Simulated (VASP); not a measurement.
# ZrGa2Se2Br2 in VASP: single point with PBE+D3(BJ)

Aim: the single point of ZrGa2Se2Br2 with PBE+D3(BJ).

Program: VASP 6.6.1. These are calculated values, not measurements. Logs are shortened: lines on timing, memory, paths and dates and some standing lists are left out, and cuts for length are marked.

### Step 1. The cell of the first run

The cell holds a slab with vacuum, 7 atoms: a = 3.659 Å, b = 3.659 Å, c = 29.642 Å, α = 90.00°, β = 90.00°, γ = 120.00°.

### Step 2. Single point, PBE+D3(BJ)

INCAR

```
PREC = Accurate
ENCUT = 520
EDIFF = 1E-6
ISMEAR = -1
SIGMA = 0.05
LREAL = F
LASPH = T
NELM = 60
ALGO = Normal
ISIF = 2
LWAVE = F
LCHARG = F
LDIPOL = T
IDIPOL = 3
DIPOL = 0.5 0.5 0.506
GGA = PE
IVDW = 12
NBANDS = 41
```

KPOINTS

```
regular mesh
0
Gamma
  12 12 1
```

POSCAR

```
ZrGa2Se2Br2
1.0
    3.6589317910      0.0000000000      0.0000000000
   -1.8294658955      3.1687278817      0.0000000000
    0.0000000000      0.0000000000     29.6416350967
Br Zr Se Ga
2 1 2 2
Direct
    0.3333333333      0.6666666667      0.3036269751
    0.3333333333      0.6666666667      0.4234819673
    0.0000000000      0.0000000000      0.3636742522
    0.0000000000      0.0000000000      0.5309954356
    0.0000000000      0.0000000000      0.6963730249
    0.3333333333      0.6666666667      0.5725202372
    0.3333333333      0.6666666667      0.6548050457
```

Potentials or basis: VASP PAW PBE potentials, release 64 (Br, Zr_sv, Se, Ga_d).

Launch:

```
> cat potpaw_PBE.64/Br/POTCAR potpaw_PBE.64/Zr_sv/POTCAR potpaw_PBE.64/Se/POTCAR potpaw_PBE.64/Ga_d/POTCAR > POTCAR
> mpirun -np 1 vasp_std > vasp.out
```

OUTCAR:

```text
PREC = Accurate
   ENCUT = 520
   EDIFF = 1E-6
   ISMEAR = -1
   LREAL = F
   LASPH = T
   NELM = 60
   ISIF = 2
   GGA = PE
   IVDW = 12
 IVDW          = 12

 ion  position               nearest neighbor table
   1  0.333  0.667  0.304-   3 2.76   3 2.76   3 2.76
   2  0.333  0.667  0.423-   3 2.76   3 2.76   3 2.76
   3  0.000  0.000  0.364-   2 2.76   2 2.76   2 2.76   1 2.76   1 2.76   1 2.76
   4  0.000  0.000  0.531-   6 2.44   6 2.44   6 2.44
   5  0.000  0.000  0.696-   7 2.45   7 2.45   7 2.45
   6  0.333  0.667  0.573-   7 2.44   4 2.44   4 2.44   4 2.44
   7  0.333  0.667  0.655-   6 2.44   5 2.45   5 2.45   5 2.45

  LATTYP: Found a hexagonal cell.
 ALAT       =     3.6589317910
 C/A-ratio  =     8.1011718146

  Lattice vectors:

 A1 = (   3.6589317910,   0.0000000000,   0.0000000000)
 A2 = (  -1.8294658955,   3.1687278817,   0.0000000000)
 A3 = (   0.0000000000,   0.0000000000,  29.6416350967)

Analysis of symmetry for initial positions (statically):
=====================================================================
 Subroutine PRICEL returns:
 Original cell was already a primitive cell.

 Routine SETGRP: Setting up the symmetry group for a
 hexagonal supercell.

 Subroutine GETGRP returns: Found  6 space group operations
 (whereof  6 operations were pure point group operations)
 out of a pool of 24 trial point group operations.

The static configuration has the point symmetry C_3v.

Analysis of symmetry for dynamics (positions and initial velocities):
=====================================================================
 Subroutine PRICEL returns:
 Original cell was already a primitive cell.

 Routine SETGRP: Setting up the symmetry group for a
 hexagonal supercell.

 Subroutine GETGRP returns: Found  6 space group operations
 (whereof  6 operations were pure point group operations)
 out of a pool of 24 trial point group operations.

The dynamic configuration has the point symmetry C_3v.

 Subroutine INISYM returns: Found  6 space group operations
 (whereof  6 operations are pure point group operations),
 and found     1 'primitive' translations

----------------------------------------------------------------------------------------

                                     Primitive cell

  volume of cell :     343.6698

  direct lattice vectors                    reciprocal lattice vectors
     3.658931791  0.000000000  0.000000000     0.273303810  0.157792028  0.000000000
    -1.829465896  3.168727882  0.000000000     0.000000000  0.315584057  0.000000000
     0.000000000  0.000000000 29.641635097     0.000000000  0.000000000  0.033736331

  length of vectors
     3.658931791  3.658931791 29.641635097     0.315584057  0.315584057  0.033736331

  position of ions in fractional coordinates (direct lattice)
     0.333333333  0.666666667  0.303626975
     0.333333333  0.666666667  0.423481967
     0.000000000  0.000000000  0.363674252
     0.000000000  0.000000000  0.530995436
     0.000000000  0.000000000  0.696373025
     0.333333333  0.666666667  0.572520237
     0.333333333  0.666666667  0.654805046

  ion indices of the primitive-cell ions
   primitive index   ion index
                 1           1
                 2           2
                 3           3
                 4           4
                 5           5
                 6           6
                 7           7

----------------------------------------------------------------------------------------

 KPOINTS: regular mesh

Automatic generation of k-mesh.
 Grid dimensions read from file:
 generate k-points for:   12   12    1

 Generating k-lattice:

  Cartesian coordinates                     Fractional coordinates (reciprocal lattice)
     0.022775318  0.013149336  0.000000000     0.083333333  0.000000000  0.000000000
     0.000000000  0.026298671  0.000000000     0.000000000  0.083333333  0.000000000
     0.000000000  0.000000000  0.033736331     0.000000000  0.000000000  1.000000000

  Length of vectors
     0.026298671  0.026298671  0.033736331

  Shift w.r.t. Gamma in fractional coordinates (k-lattice)
     0.000000000  0.000000000  0.000000000

 Subroutine IBZKPT returns following result:
 ===========================================

 Found     19 irreducible k-points:

 Following reciprocal coordinates:
            Coordinates               Weight
  0.000000  0.000000  0.000000      1.000000
  0.083333 -0.000000  0.000000      6.000000
  0.166667  0.000000  0.000000      6.000000
  0.250000  0.000000  0.000000      6.000000
  0.333333  0.000000  0.000000      6.000000
  0.416667  0.000000  0.000000      6.000000
[... 11 lines left out ...]
  0.333333  0.250000  0.000000     12.000000
  0.333333  0.333333  0.000000      2.000000
   k-points           NKPTS =     19   k-points in BZ     NKDIM =     19   number of bands    NBANDS=     41
   number of dos      NEDOS =    301   number of ions     NIONS =      7
   total plane-waves  NPLWV = 175616
   dimension x,y,z NGX =    28 NGY =   28 NGZ =  224
   dimension x,y,z NGXF=    56 NGYF=   56 NGZF=  448
   ions per type =               2   1   2   2
   NGX,Y,Z   is equivalent  to a cutoff of  12.72, 12.72, 12.56 a.u.
   NGXF,Y,Z  is equivalent  to a cutoff of  25.44, 25.44, 25.13 a.u.
 SYSTEM =  unknown system
   PREC   = accura    normal or accurate (medium, high low for compatibility)
   ISTART =      0    job   : 0-new  1-cont  2-samecut
   ICHARG =      2    charge: 1-file 2-atom 10-const
   ISPIN  =      1    spin polarized calculation?
   LNONCOLLINEAR =      F non collinear calculations
   LSORBIT =      F    spin-orbit coupling
   LASPH  =      T    aspherical Exc in radial PAW
   ENCUT  =  520.0 eV  38.22 Ry    6.18 a.u.   6.80  6.80 55.11*2*pi/ulx,y,z
   NELM   =     60;   NELMIN=  2; NELMDL= -5     # of ELM steps
   EDIFF  = 0.1E-05   stopping-criterion for ELM
   LREAL  =      F    real-space projection
   EDIFFG = 0.1E-04   stopping-criterion for IOM
   NSW    =      0    number of steps for IOM
   IBRION =     -1    ionic relax: 0-MD 1-quasi-New 2-CG
   NFREE  =      0    steps in history (QN), initial steepest desc. (CG)
   ISIF   =      2    stress and relaxation
   ISYM   =      2    0-nonsym 1-usesym 2-fastsym
   POTIM  = 0.5000    time-step for ionic-motion
   TEBEG  =    0.0;   TEEND  =   0.0 temperature during run
   PSTRESS=    0.0 pullay stress
   NELECT =      64.0000    total number of electrons
   NUPDOWN=      -1.0000    fix difference up-down
   EMIN   =  10.00;   EMAX   =-10.00  energy-range for DOS
   EFERMI =   0.00;   METHOD = LEGACY
   ISMEAR =    -1;   SIGMA  =   0.05  broadening in eV -4-tet -1-fermi 0-gaus
   EFERMI_NEDOS =   21; number of points for ismear=-14 and -15
   IALGO  =     38    algorithm
   IMIX   =      4    mixing-type and parameters
     AMIX     =   0.40;   BMIX     =  1.00
     AMIX_MAG =   1.60;   BMIX_MAG =  1.00
  volume/ion in A,a.u.               =      49.10       331.31
  Fermi-wavevector in a.u.,A,eV,Ry     =   0.934877  1.766661 11.891417  0.873995
  Thomas-Fermi vector in A             =   2.061727
   LORBIT       =      0    0 simple, 1 ext, 2 COOP (PROOUT), +10 PAW based schemes
   GGA     = PE    functional components
   LHFCALC =     F    Hartree Fock is set to
   AEXX    =    0.0000 exact exchange contribution
   IVDW    =    12    specifies the selected vdW correction
   LEPSILON=     F    determine dielectric tensor
   LRPA    =     F    only Hartree local field effects (RPA)
 non-spin polarized calculation
  energy-cutoff  :      520.00
  volume of cell :      343.67
 maximum number of plane-waves:      9297
 NGX is ok and might be reduce to    28
   NGX = 13   NGY = 13   NGZ =111

 dipolmoment           0.000000      0.000000     -0.000036 electrons x Angstroem

 number of electron      63.9999989 magnetization

 dipolmoment           0.000000      0.000000      0.010805 electrons x Angstroem

 Free energy of the ion-electron system (eV)
  ---------------------------------------------------
  ext. energy  EPLUGINS =         0.00000000
  ---------------------------------------------------
  free energy    TOTEN  =       -30.70922680 eV

  energy without entropy =      -30.70899370  energy(sigma->0) =      -30.70911025

 E-fermi :   0.8755     XC(G=0):  -5.0568

 val. band max:        0.6493169772   @ k =   0.3333   0.3333   0.0000
 cond. band min:       1.1551545523   @ k =   0.5000   0.0000   0.0000
 fundamental gap:      0.5058375751
 Fermi energy:         0.8754696168

 k-point     1 :       0.0000    0.0000    0.0000
  band No.  band energies     occupation
      1     -49.0987      2.00000
      2     -27.2839      2.00000
      3     -27.0028      2.00000
      4     -27.0028      2.00000
      5     -16.5898      2.00000
      6     -16.1143      2.00000
[... 33 lines left out ...]
     40       3.9899      0.00000
     41       3.9980      0.00000

 k-point     2 :       0.0833   -0.0000    0.0000
  band No.  band energies     occupation
      1     -49.0974      2.00000
      2     -27.2793      2.00000
      3     -27.0202      2.00000
      4     -27.0065      2.00000
      5     -16.5484      2.00000
      6     -16.0998      2.00000
[... 33 lines left out ...]
     40       3.6479      0.00000
     41       4.1206      0.00000

 k-point     3 :       0.1667    0.0000    0.0000
  band No.  band energies     occupation
      1     -49.0940      2.00000
      2     -27.2667      2.00000
      3     -27.0674      2.00000
      4     -27.0165      2.00000
      5     -16.4338      2.00000
      6     -16.0593      2.00000
[... 655 lines left out ...]
      2     -27.2143      2.00000
      3     -27.2084      2.00000
      4     -27.1276      2.00000
      5     -15.8823      2.00000
      6     -15.8440      2.00000
[... 33 lines left out ...]
     40       4.2868      0.00000
     41       5.3985      0.00000

 k-point    19 :       0.3333    0.3333    0.0000
  band No.  band energies     occupation
      1     -49.0775      2.00000
      2     -27.2061      2.00000
      3     -27.2008      2.00000
      4     -27.1514      2.00000
      5     -15.8649      2.00000
      6     -15.8289      2.00000
[... 33 lines left out ...]
     40       4.0784      0.00000
     41       5.8695      0.00000

------------------------ aborting loop because EDIFF is reached ----------------------------------------

 vacuum level on the upper side and lower side of the slab       (xc-potential included)        -0.071        -0.232

 Edisp (eV)   -1.94757

 E8    (eV) :    -0.8809

  FORCE on cell =-STRESS in cart. coord.  units (eV):
  Direction    XX          YY          ZZ          XY          YZ          ZX
  --------------------------------------------------------------------------------------
  -------------------------------------------------------------------------------------
  Total       0.10135     0.10135     0.11238     0.00000     0.00000     0.00000
  in kB       0.47248     0.47248     0.52389     0.00000     0.00000     0.00000
  external pressure =        0.49 kB  Pullay stress =        0.00 kB

 VOLUME and BASIS-vectors are now :
 -----------------------------------------------------------------------------
  energy-cutoff  :      520.00
  volume of cell :      343.67
      direct lattice vectors                 reciprocal lattice vectors
     3.658931791  0.000000000  0.000000000     0.273303810  0.157792028  0.000000000
    -1.829465896  3.168727882  0.000000000     0.000000000  0.315584057  0.000000000
     0.000000000  0.000000000 29.641635097     0.000000000  0.000000000  0.033736331

 POSITION                                       TOTAL-FORCE (eV/Angst)
 -----------------------------------------------------------------------------------
     -0.00000      2.11249      9.00000         0.000000      0.000000     -0.010345
     -0.00000      2.11249     12.55270         0.000000      0.000000      0.007365
      0.00000      0.00000     10.77990         0.000000      0.000000      0.000295
      0.00000      0.00000     15.73957         0.000000      0.000000     -0.029563
      0.00000      0.00000     20.64164         0.000000      0.000000      0.029164
     -0.00000      2.11249     16.97044        -0.000000      0.000000      0.023792
     -0.00000      2.11249     19.40949         0.000000     -0.000000     -0.020708
 -----------------------------------------------------------------------------------
    total drift:                               -0.000005      0.000003      0.000320

  FREE ENERGIE OF THE ION-ELECTRON SYSTEM (eV)
  ---------------------------------------------------
  free  energy   TOTEN  =       -32.6567973214 eV

  energy  without entropy=      -32.6565642287  energy(sigma->0) =      -32.65668078

 vacuum level on the upper side and lower side of the slab         4.475         4.313
```

It took 6.3 min on 1 thread of Intel Xeon Platinum 8488C (Sapphire Rapids), shared host; peak memory 0.63 GiB.

Results:

```yaml
Free_energy: -32.6568 eV
Largest_force: 0.030 eV/Å
Band_gap_on_the_k_mesh: 0.51 eV (least direct gap 0.53 eV)
Dispersion_energy_per_atom: -0.278 eV
```

Forces on the atoms (eV/Å):
```
Br   0.000  0.000 -0.010
Br   0.000  0.000  0.007
Zr   0.000  0.000  0.000
Se   0.000  0.000 -0.030
Se   0.000  0.000  0.029
Ga   0.000  0.000  0.024
Ga   0.000  0.000 -0.021
```

Levels at points of the mesh, in eV from the valence-band top:
```
           k point  band 28  band 29  band 30  band 31  band 32  band 33  band 34  band 35  band 36  band 37
(0.00, 0.00, 0.00)    -2.09    -2.08    -1.97    -1.97    -0.22     0.77     1.18     1.18     1.62     1.62
(0.50, 0.00, 0.00)    -3.67    -3.54    -3.30    -3.28    -0.90     0.51     0.60     2.10     2.38     2.53
```

Caveat: semilocal functionals underestimate gaps, and a narrow one can read as zero.
